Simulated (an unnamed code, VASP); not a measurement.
## InGaSbAs: VASP beside the unnamed code

Aim: how closely do two programs agree when they are given the same cell, functional and k mesh? The cell is taken from a series of runs on this material, whose earlier steps may have relaxed, scaled, displaced or heated it; both programs get it as it stands.

Program: the unnamed code. Level of theory: plane waves, with VASP 6.6.1 beside it; PBEsol. Results are calculated unless marked as measured.

### 1. The structure

The cell holds 16 atoms: 4 In, 4 As, 4 Ga and 4 Sb. Its edges and angles: a = 4.325 Å, b = 4.312 Å, c = 24.353 Å, α = 90.0°, β = 90.0°, γ = 90.0°. It derives from InAs. The structure's axis is c.

Structure file:

```cif
data_structure
_symmetry_space_group_name_H-M 'P 1'
_symmetry_Int_Tables_number 1
_cell_length_a 4.3246
_cell_length_b 4.3118
_cell_length_c 24.3526
_cell_angle_alpha 90.000
_cell_angle_beta 90.000
_cell_angle_gamma 90.000
_cell_volume 454.10
loop_
_atom_site_label
_atom_site_type_symbol
_atom_site_fract_x
_atom_site_fract_y
_atom_site_fract_z
_atom_site_occupancy
In1 In 0.00000 0.00000 0.03364 1
In2 In 0.50000 0.50000 0.15825 1
In3 In 0.00000 0.00000 0.28267 1
In4 In 0.50000 0.50000 0.40703 1
As5 As 0.50000 0.00000 0.09561 1
As6 As 0.00000 0.50000 0.22022 1
As7 As 0.50000 0.00000 0.34470 1
As8 As 0.00000 0.50000 0.46965 1
Ga9 Ga 0.00000 0.00000 0.52353 1
Ga10 Ga 0.50000 0.50000 0.64865 1
Ga11 Ga 0.00000 0.00000 0.77405 1
Ga12 Ga 0.50000 0.50000 0.89954 1
Sb13 Sb 0.50000 0.00000 0.58602 1
Sb14 Sb 0.00000 0.50000 0.71122 1
Sb15 Sb 0.50000 0.00000 0.83653 1
Sb16 Sb 0.00000 0.50000 0.96146 1
```

### 2. VASP: single point, PBEsol

A single point takes one fixed geometry, so differences don't come from the geometry; what else differs is listed under the comparison.

Lines of VASP's logs that name or quote its potential files are left out.

Input file INCAR:

```
SYSTEM = InGaSbAs
PREC = Accurate
ENCUT = 400
EDIFF = 1E-06
NELM = 120
ISMEAR = -1
SIGMA = 0.02
LREAL = .FALSE.
ALGO = Normal
GGA = PS
NBANDS = 89
LORBIT = 11
LWAVE = .FALSE.
LCHARG = .FALSE.
ISIF = 2
LASPH = .TRUE.
GGA_COMPAT = .FALSE.
KPAR = 4
```

Input file POSCAR:

```
InGaSbAs
1.0
    4.3245788796      0.0000000000      0.0000000000
    0.0000000000      4.3118433596      0.0000000000
    0.0000000000      0.0000000000     24.3526216730
In As Ga Sb
4 4 4 4
Direct
    0.0000000000      0.0000000000      0.0336392016
    0.5000000000      0.5000000000      0.1582522148
    0.0000000000      0.0000000000      0.2826705372
    0.5000000000      0.5000000000      0.4070313960
    0.5000000000      0.0000000000      0.0956125853
    0.0000000000      0.5000000000      0.2202188493
    0.5000000000      0.0000000000      0.3447048319
    0.0000000000      0.5000000000      0.4696481166
    0.0000000000      0.0000000000      0.5235286283
    0.5000000000      0.5000000000      0.6486473653
    0.0000000000      0.0000000000      0.7740524026
    0.5000000000      0.5000000000      0.8995416478
    0.5000000000      0.0000000000      0.5860225894
    0.0000000000      0.5000000000      0.7112158846
    0.5000000000      0.0000000000      0.8365275488
    0.0000000000      0.5000000000      0.9614610997
```

Input file KPOINTS:

```
Automatic mesh
0
Gamma
6 6 2
0 0 0
```

PAW data sets: In_d, As, Ga_d and Sb (PBE family, release 64).

Run with:

```console
> mpirun -np 4 vasp_std
```

Numbers of over 12 decimals in the logs are rounded to 6 here.

Output:

```text
[banner, memory and clock lines left out]
running    4 mpi-ranks, on    1 nodes
 distrk:  each k-point on    1 cores,    4 groups
 distr:  one band on    1 cores,    1 groups

 POSCAR found type information on POSCAR InAsGaSb
 POSCAR found :  4 types and      16 ions
|                                                                             |
|               ----> ADVICE to this user running VASP <----                  |
|                                                                             |
|     You enforced a specific xc type in the INCAR file but a different       |
|     [... a line on the potential file left out ...]
|     I HOPE YOU KNOW WHAT YOU ARE DOING!                                     |
|                                                                             |

 LDA part: xc-table for (Slater+PW92), standard interpolation
 POSCAR, INCAR and KPOINTS ok, starting setup
 FFT: planning ... GRIDC
 FFT: planning ... GRID_SOFT
 FFT: planning ... GRID
 WAVECAR not read
 entering main loop
       N       E                     dE             d eps       ncg     rms          rms(c)
DAV:   1     0.134403201010E+04    0.13440E+04   -0.51630E+04  5768   0.165E+03
DAV:   2     0.176180952118E+03   -0.11679E+04   -0.11266E+04  6080   0.477E+02
DAV:   3    -0.485720484160E+02   -0.22475E+03   -0.21427E+03  6469   0.199E+02
DAV:   4    -0.669908497830E+02   -0.18419E+02   -0.17991E+02  7050   0.545E+01
DAV:   5    -0.679273787835E+02   -0.93653E+00   -0.93130E+00  8024   0.129E+01    0.121E+01
DAV:   6    -0.666195017258E+02    0.13079E+01   -0.24377E+00  7823   0.118E+01    0.598E+00
DAV:   7    -0.664309159947E+02    0.18859E+00   -0.13419E+00  7886   0.452E+00    0.167E+00
DAV:   8    -0.664157146202E+02    0.15201E-01   -0.14622E-01  7408   0.265E+00    0.103E+00
DAV:   9    -0.664193233193E+02   -0.36087E-02   -0.33485E-02  7916   0.889E-01    0.712E-01
DAV:  10    -0.664187822489E+02    0.54107E-03   -0.61980E-03  7600   0.634E-01    0.314E-01
DAV:  11    -0.664190722446E+02   -0.29000E-03   -0.18218E-03  7744   0.322E-01    0.440E-02
DAV:  12    -0.664191107936E+02   -0.38549E-04   -0.37647E-04  8176   0.978E-02    0.564E-02
DAV:  13    -0.664191213992E+02   -0.10606E-04   -0.35805E-05  7448   0.263E-02    0.248E-02
DAV:  14    -0.664191232759E+02   -0.18767E-05   -0.62356E-06  6240   0.206E-02    0.101E-02
DAV:  15    -0.664191239623E+02   -0.68639E-06   -0.15896E-06  4176   0.107E-02
   1 F= -.66419124E+02 E0= -.66418696E+02  d E =-.855987E-03
```

Parts of OUTCAR (step 2):

```text
ion  position               nearest neighbor table
   1  0.000  0.000  0.034-   5 2.64   5 2.64  16 2.78  16 2.78
   2  0.500  0.500  0.158-   6 2.64   6 2.64   5 2.64   5 2.64
   3  0.000  0.000  0.283-   7 2.64   7 2.64   6 2.64   6 2.64
   4  0.500  0.500  0.407-   7 2.64   7 2.64   8 2.65   8 2.65
   5  0.500  0.000  0.096-   1 2.64   1 2.64   2 2.64   2 2.64
   6  0.000  0.500  0.220-   2 2.64   2 2.64   3 2.64   3 2.64
   7  0.500  0.000  0.345-   4 2.64   4 2.64   3 2.64   3 2.64
   8  0.000  0.500  0.470-   9 2.52   9 2.52   4 2.65   4 2.65
   9  0.000  0.000  0.524-   8 2.52   8 2.52  13 2.64  13 2.64
  10  0.500  0.500  0.649-  13 2.64  13 2.64  14 2.65  14 2.65
  11  0.000  0.000  0.774-  14 2.64  14 2.64  15 2.64  15 2.64
  12  0.500  0.500  0.900-  16 2.64  16 2.64  15 2.65  15 2.65
  13  0.500  0.000  0.586-  10 2.64  10 2.64   9 2.64   9 2.64
  14  0.000  0.500  0.711-  11 2.64  11 2.64  10 2.65  10 2.65
  15  0.500  0.000  0.837-  11 2.64  11 2.64  12 2.65  12 2.65
  16  0.000  0.500  0.961-  12 2.64  12 2.64   1 2.78   1 2.78

  LATTYP: Found a simple orthorhombic cell.
 ALAT       =     4.3118433596
 B/A-ratio  =     1.0029536138
 C/A-ratio  =     5.6478447017

 Subroutine GETGRP returns: Found  4 space group operations
 (whereof  4 operations were pure point group operations)

The static configuration has the point symmetry C_2v.

 Found     32 irreducible k-points:

   k-points           NKPTS =     32   k-points in BZ     NKDIM =     32   number of bands    NBANDS=     89

   dimension x,y,z NGX =    28 NGY =   28 NGZ =  160
   dimension x,y,z NGXF=    56 NGYF=   56 NGZF=  320

   ENCUT  =  400.0 eV  29.40 Ry    5.42 a.u.   7.05  7.03 39.71*2*pi/ulx,y,z

   NELECT =     144.0000    total number of electrons

 k-points in reciprocal lattice and weights: Automatic mesh
   0.00000000  0.00000000  0.00000000       0.014
   0.16666667  0.00000000  0.00000000       0.028
   0.33333333  0.00000000  0.00000000       0.028
   0.50000000  0.00000000  0.00000000       0.014
   0.00000000  0.16666667  0.00000000       0.028
   0.16666667  0.16666667  0.00000000       0.056
   0.33333333  0.16666667  0.00000000       0.056
   0.50000000  0.16666667  0.00000000       0.028
   0.00000000  0.33333333  0.00000000       0.028
[...]
0.33333333  0.50000000  0.50000000       0.028
   0.50000000  0.50000000  0.50000000       0.014

 average (electrostatic) potential at core
       1 -96.4913       2 -96.5087       3 -96.4919       4 -96.4742       5 -49.6212
       6 -49.5732       7 -49.5610       8 -49.6811       9 -65.7051      10 -65.6275
      11 -65.6347      12 -65.6496      13 -87.5326      14 -87.5782      15 -87.5785
      16 -87.4554

 E-fermi :   4.6399

 k-point     1 :       0.0000    0.0000    0.0000
  band No.  band energies     occupation
    ...
     69       3.9247      2.00000
     70       4.2249      2.00000
     71       4.4478      1.99986
     72       4.5168      1.99577
     73       4.6567      0.60291
     74       5.4834      0.00000
     75       5.5372      0.00000
     76       5.6816      0.00000
     77       5.8199      0.00000
     78       6.0295      0.00000
    ...

 k-point     2 :       0.1667    0.0000    0.0000
  band No.  band energies     occupation
    ...
     68       3.7970      2.00000
     69       3.9320      2.00000
     70       3.9690      2.00000
     71       4.0243      2.00000
     72       4.5709      1.93837
     73       5.3735      0.00000
     74       5.5879      0.00000
     75       5.8423      0.00000
     76       5.9232      0.00000
     77       6.1182      0.00000
    ...

 k-point     3 :       0.3333    0.0000    0.0000
  band No.  band energies     occupation
    ...
     68       3.4253      2.00000
     69       3.4414      2.00000
     70       3.6460      2.00000
     71       3.8422      2.00000
     72       4.2966      2.00000
     73       5.1716      0.00000
     74       5.4505      0.00000
     75       5.7629      0.00000
     76       5.7922      0.00000
     77       6.1587      0.00000
    ...

  Total       -0.0317526     -0.0162662     -0.0408737      0.0000000      0.0000000      0.0000000
  in kB       -0.1120309     -0.0573912     -0.1442120      0.0000000      0.0000000      0.0000000
  external PRESSURE =      -0.1045447 kB  Pullay stress =       0.0000000 kB

  energy-cutoff  :      400.00
  volume of cell :      454.10
      direct lattice vectors                 reciprocal lattice vectors
     4.324578880  0.000000000  0.000000000     0.231236388  0.000000000  0.000000000
     0.000000000  4.311843360  0.000000000     0.000000000  0.231919371  0.000000000
     0.000000000  0.000000000 24.352621673     0.000000000  0.000000000  0.041063341

 POSITION                                       TOTAL-FORCE (eV/Angst)
 -----------------------------------------------------------------------------------
      0.00000      0.00000      0.81920         0.000000      0.000000     -0.007055
      2.16229      2.15592      3.85386         0.000000      0.000000     -0.001877
      0.00000      0.00000      6.88377         0.000000      0.000000     -0.001925
      2.16229      2.15592      9.91228         0.000000      0.000000     -0.002330
      2.16229      0.00000      2.32842         0.000000      0.000000      0.002347
      0.00000      2.15592      5.36291         0.000000      0.000000      0.002129
      2.16229      0.00000      8.39447         0.000000      0.000000      0.002314
      0.00000      2.15592     11.43716         0.000000      0.000000      0.001908
      0.00000      0.00000     12.74929         0.000000      0.000000     -0.000849
      2.16229      2.15592     15.79626         0.000000      0.000000     -0.004134
      0.00000      0.00000     18.85021         0.000000      0.000000     -0.004648
      2.16229      2.15592     21.90620         0.000000      0.000000     -0.003259
      2.16229      0.00000     14.27119         0.000000      0.000000      0.004035
      0.00000      2.15592     17.31997         0.000000      0.000000      0.002833
      2.16229      0.00000     20.37164         0.000000      0.000000      0.002912
      0.00000      2.15592     23.41410         0.000000      0.000000      0.007599
 -----------------------------------------------------------------------------------
    total drift:                                0.000000      0.000000      0.000333

  FREE ENERGIE OF THE ION-ELECTRON SYSTEM (eV)
  ---------------------------------------------------
  free  energy   TOTEN  =       -66.4191239623 eV

  energy  without entropy=      -66.4182679753  energy(sigma->0) =      -66.41869597

 total charge
# of ion       s       p       d       tot
------------------------------------------
    1        0.861   0.734   9.876  11.472
    2        0.850   0.714   9.886  11.450
    3        0.849   0.716   9.886  11.451
    4        0.850   0.718   9.885  11.453
    5        1.226   1.542   0.022   2.789
    6        1.225   1.547   0.021   2.794
    7        1.225   1.548   0.021   2.794
    8        1.225   1.529   0.024   2.778
    9        0.900   0.735   9.973  11.608
   10        0.909   0.773   9.963  11.645
   11        0.909   0.772   9.963  11.644
   12        0.908   0.768   9.964  11.641
   13        1.131   1.345   0.027   2.503
   14        1.131   1.338   0.028   2.497
   15        1.132   1.338   0.028   2.497
   16        1.133   1.353   0.024   2.509
--------------------------------------------------
tot         16.465  17.470  79.591 113.525

[... 3 further parts left out ...]
```

The run ends at a pressure of -0.01 GPa, with forces up to 0.0076 eV/Å.

(Continued in part 2 of 2.)

[Lines on the potential files, build, host, timing and source positions are cut from VASP's logs without a mark.]

[Logs are printed without paths, hosts, clocks, repeated set-up lines and the standing remarks that a program may print on its own settings, such as how far it seeks lower states.]

[Hosts, paths, dates, database ids (printed as entryN), source tags and the programs' standing remarks are cut or masked in the printed files.]

[VASP runs that did not converge can be left out without a line of their own.]
